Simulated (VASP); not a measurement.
Calculation: vdW-DF-cx, VASP's PBE PAW potentials (set 64) (plane waves; VASP 6.6.1).

VASP ran on this input.

POSCAR:
```
Sn
1.0
  0.0000000000   3.2445000000   3.2445000000
  3.2445000000   0.0000000000   3.2445000000
  3.2445000000   3.2445000000   0.0000000000
Sn
2
direct
  0.0000000000   0.0000000000   0.0000000000
  0.2500000000   0.2500000000   0.2500000000
```

### KPOINTS
```
Automatic mesh
0
Gamma
6 6 6
0 0 0
```

### INCAR
```
# general
SYSTEM   = Sn
PREC     = Accurate
ENCUT    = 520   # plane-wave cut-off (eV)
LREAL    = .FALSE.   # projection in real space or not
LASPH    = .TRUE.

# electronic loop
EDIFF    = 1E-6   # SCF stop (eV)
NELM     = 100   # most electronic steps
ALGO     = Normal
LMAXMIX  = 4   # l cut-off of mixed one-centre charges

# smearing
ISMEAR   = 0   # Gaussian
SIGMA    = 0.05

# functional
GGA      = CX
LUSE_VDW = .TRUE.
AGGAC    = 0.0

# ions
IBRION   = 2   # conjugate gradients
NSW      = 60
ISIF     = 3   # ions, shape and volume
EDIFFG   = -0.01

# output
LWAVE    = .FALSE.
LCHARG   = .FALSE.
```

POTCAR, in this order: Sn_d (PBE.64 set). Program: vasp_std.

Task: What will the output report for the number of irreducible k-points (NKPTS), largest plane-wave count, number of space-group operations, FFT grid (NGX, NGY, NGZ)?

Result: 
```json
{
 "number of irreducible k-points (NKPTS)": "16",
 "largest_plane_wave_count": "1868",
 "number_of_space_group_operations": "48",
 "FFT grid (NGX, NGY, NGZ)": "36 × 36 × 36"
}
```

The compound is Sn in the diamond structure, grey tin, stable below 13 °C. This run relaxes it. Symmetry was kept, so distortions that lower it aren't found.
